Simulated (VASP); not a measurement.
Computed with PBE GGA, VASP's PBE PAW potentials (set 64) (plane waves; VASP).

A VASP calculation is set up with these files.

**INCAR**
```
ALGO=Normal
EDIFF=1E-7
ENCUT=480
GGA=PE
ISIF=2
ISMEAR=0
LASPH=.TRUE.
LCHARG=.FALSE.
LMAXMIX=4
LREAL=.FALSE.
LWAVE=.FALSE.
NELM=100
PREC=Accurate
SIGMA=0.05
SYSTEM=KI
```

### KPOINTS
```
Automatic mesh
0
Gamma
6 6 6
0 0 0
```

### POSCAR
```
KI
5.081430
 -0.0035355119   0.7071023703   0.7071023703
  0.7035668585   0.0000000000   0.7035668585
  0.7071023703   0.7071023703  -0.0035355119
K I
1 1
direct
  0.0000000000   0.0000000000   0.0000000000
  0.5000000000   0.5000000000   0.5000000000
```

POTCAR, in this order: K_sv I (PBE.64 set). Program: vasp_std.

What VASP printed:

**OSZICAR**
```
       N       E                     dE             d eps       ncg     rms          rms(c)
DAV:   1     0.901830104482E+02    0.90183E+02   -0.62346E+03  1104   0.105E+03
DAV:   2     0.377426341196E+00   -0.89806E+02   -0.84501E+02  1360   0.237E+02
DAV:   3    -0.537245356680E+01   -0.57499E+01   -0.57242E+01  1464   0.560E+01
DAV:   4    -0.565439588491E+01   -0.28194E+00   -0.28171E+00  2044   0.110E+01
DAV:   5    -0.565526550768E+01   -0.86962E-03   -0.86959E-03  1436   0.660E-01    0.279E+00
DAV:   6    -0.556398063339E+01    0.91285E-01   -0.13227E-01  1344   0.219E+00    0.203E+00
DAV:   7    -0.555796803538E+01    0.60126E-02   -0.13686E-01  1384   0.204E+00    0.801E-01
DAV:   8    -0.556414790767E+01   -0.61799E-02   -0.14685E-02  1468   0.880E-01    0.106E-01
DAV:   9    -0.556471616703E+01   -0.56826E-03   -0.11763E-03  1444   0.215E-01    0.670E-02
DAV:  10    -0.556489632491E+01   -0.18016E-03   -0.18622E-04  1332   0.965E-02    0.172E-02
DAV:  11    -0.556491206638E+01   -0.15741E-04   -0.32952E-05  1420   0.361E-02    0.123E-02
DAV:  12    -0.556491357414E+01   -0.15078E-05   -0.45044E-06  1296   0.165E-02    0.103E-02
DAV:  13    -0.556491399554E+01   -0.42140E-06   -0.12144E-06  1444   0.659E-03    0.301E-03
DAV:  14    -0.556491385750E+01    0.13803E-06   -0.65296E-08  1032   0.213E-03    0.376E-04
DAV:  15    -0.556491389290E+01   -0.35403E-07   -0.94765E-09   956   0.890E-04
   1 F= -.55649139E+01 E0= -.55649139E+01  d E =-.126316E-10
```

### OUTCAR
```
------------------------ aborting loop because EDIFF is reached ----------------------------------------
  FORCE on cell =-STRESS in cart. coord.  units (eV):
  Direction    XX          YY          ZZ          XY          YZ          ZX
  --------------------------------------------------------------------------------------
  Total        0.0017671      0.0014612      0.0017671      0.0000000      0.0000000      0.0217192
  in kB        0.0305178      0.0252343      0.0305178      0.0000000      0.0000000      0.3750860
  external PRESSURE =       0.0287566 kB  Pullay stress =       0.0000000 kB
  volume of cell :       92.77
      direct lattice vectors                 reciprocal lattice vectors
    -0.017965456  3.593091198  3.593091198    -0.138463627  0.139155945  0.138463627
     3.575125742  0.000000000  3.575125742     0.139855221 -0.139155945  0.139855221
     3.593091198  3.593091198 -0.017965456     0.138463627  0.139155945 -0.138463627
  FREE ENERGIE OF THE ION-ELECTRON SYSTEM (eV)
  ---------------------------------------------------
  free  energy   TOTEN  =        -5.5649138929 eV

  energy  without entropy=       -5.5649138929  energy(sigma->0) =       -5.56491389
```
(Selected blocks of OUTCAR.)

The compound is KI in the rock salt structure. This cell was strained or had an atom moved on purpose.
